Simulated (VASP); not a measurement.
Input:

```
TlCl
1.0
    3.76766     0.00000     0.00000
    0.00000     3.76766     0.00000
    0.00000     0.00000     3.76766
Tl Cl
1 1
Direct
  0.00000   0.00000   0.00000
  0.50000   0.50000   0.50000
```

Level of theory: PBEsol GGA, VASP's PBE PAW potentials (set 64) (plane waves; VASP 6.6.1). Numerical set-up: 480 eV cut-off, 6×6×6 Γ-centred mesh, Gaussian smearing of 0.050 eV, potentials Tl_d Cl.

Unless said otherwise, spin-orbit coupling is left out, though it shifts the bands of the heavy elements here.

Each row applies one change to this cell, which was relaxed at other settings and keeps the small stress of the first row; at a fixed cut-off the stress holds a Pulay part, so it need not integrate to ΔE exactly. Stress is in GPa, positive when the cell is compressed; gaps are those on the k-mesh, and 0.00 means metallic.

```tsv
change	ΔE (meV/atom)	σxx	σyy	σzz	largest shear component, with its sign (GPa)	gap (eV)
none	0.0	-0.02	-0.02	-0.02	0.00	1.80
isotropic strain of +3.0 %	___	___	___	___	___	___
uniaxial strain of -1.5 % along z	1.1	0.32	0.32	0.73	0.00	1.68
biaxial strain of +0.5 % in the xz plane	0.2	-0.36	-0.22	-0.36	0.00	1.80
uniaxial strain of -1.0 % along x	0.5	0.47	0.20	0.20	0.00	1.72
biaxial strain of -4.0 % in the xy plane	___	___	___	___	___	___
```

Some entries are withheld; supply them.

- biaxial strain of -4.0 % in the xy plane, ΔE (meV/atom): 21.4
- biaxial strain of -4.0 % in the xy plane, σxx: 3.37
- biaxial strain of -4.0 % in the xy plane, σyy: 3.37
- biaxial strain of -4.0 % in the xy plane, σzz: 2.32
- biaxial strain of -4.0 % in the xy plane, largest shear component, with its sign (GPa): 0.00
- biaxial strain of -4.0 % in the xy plane, gap (eV): 1.40
- isotropic strain of +3.0 %, ΔE (meV/atom): 17.2
- isotropic strain of +3.0 %, σxx: -2.15
- isotropic strain of +3.0 %, σyy: -2.15
- isotropic strain of +3.0 %, σzz: -2.15
- isotropic strain of +3.0 %, largest shear component, with its sign (GPa): 0.00
- isotropic strain of +3.0 %, gap (eV): 2.03

Failed runs are left out, and for metals the shear rows, which the mesh's noise covers.

The compound is TlCl in the CsCl type structure.
